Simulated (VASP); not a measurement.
Level of theory: PBE GGA, VASP's PBE PAW potentials (set 64) (plane waves; VASP).

VASP input:

### POSCAR
```
NiBr2
34.1639360
  0.0946654390   0.0000000000   0.0000000000
 -0.0473327195   0.0819826790   0.0000000000
  0.0000000000   0.0000000000   0.5000000000
Ni Br
1 2
direct
  0.6566230000   0.3362520000   0.5005480000
  0.3270380000   0.6659320000   0.4074230000
  0.3496730000   0.6644820000   0.5920290000
```

### INCAR
```
SYSTEM = NiBr2
PREC = Accurate
ENCUT = 300
EDIFF = 1E-6
NELM = 100
ALGO = Normal
LREAL = .FALSE.
LASPH = .TRUE.
ISMEAR = -1
SIGMA = 0.1
GGA = PE
LMAXMIX = 4
LWAVE = .FALSE.
LCHARG = .FALSE.
ISIF = 2
ISPIN = 2
MAGMOM = 2.0 0.0 0.0
LORBIT = 11
```

KPOINTS:
```
Automatic mesh
0
Gamma
5 5 1
0 0 0
```

POTCAR, in this order: Ni Br (PBE.64 set). Program: vasp_std.

The cell holds a wide vacuum, so values per volume refer to the whole cell. The moments were started parallel, and other spin orders were not tried in this run.

Predict the energy per atom (σ→0), cell moment, largest force, band gap (on the k-mesh).

The energy per atom (σ→0) comes out as -2.828 eV/atom and the cell moment is 1.84 μB. The band gap (on the k-mesh) is none (metal, semimetal or under 0.01 eV) and the largest force comes out as 1.157 eV/Å.

### OSZICAR
```
...
DAV:  15    -0.852220467701E+01   -0.40701E-02   -0.63954E-05  1023   0.697E-02    0.270E-02
DAV:  16    -0.852396870986E+01   -0.17640E-02   -0.25292E-05  1096   0.573E-02    0.135E-02
DAV:  17    -0.852538371730E+01   -0.14150E-02   -0.17498E-05  1043   0.231E-02    0.799E-03
DAV:  18    -0.852616715339E+01   -0.78344E-03   -0.95280E-06  1011   0.192E-02    0.577E-03
DAV:  19    -0.852659071512E+01   -0.42356E-03   -0.69429E-06   972   0.154E-02    0.472E-03
DAV:  20    -0.852671008314E+01   -0.11937E-03   -0.53024E-06   970   0.134E-02    0.333E-03
DAV:  21    -0.852670945720E+01    0.62594E-06   -0.19377E-06   940   0.532E-03
   1 F= -.85267095E+01 E0= -.84837026E+01  d E =-.860136E-01  mag=     1.8435
```

The cell is a sheet with vacuum: a hypothetical NiBr2 layer with nickel in trigonal-prismatic coordination, its atoms moved at random and not relaxed. Real NiBr2 has octahedral nickel, so the metallic state and the moment here don't describe the known material.
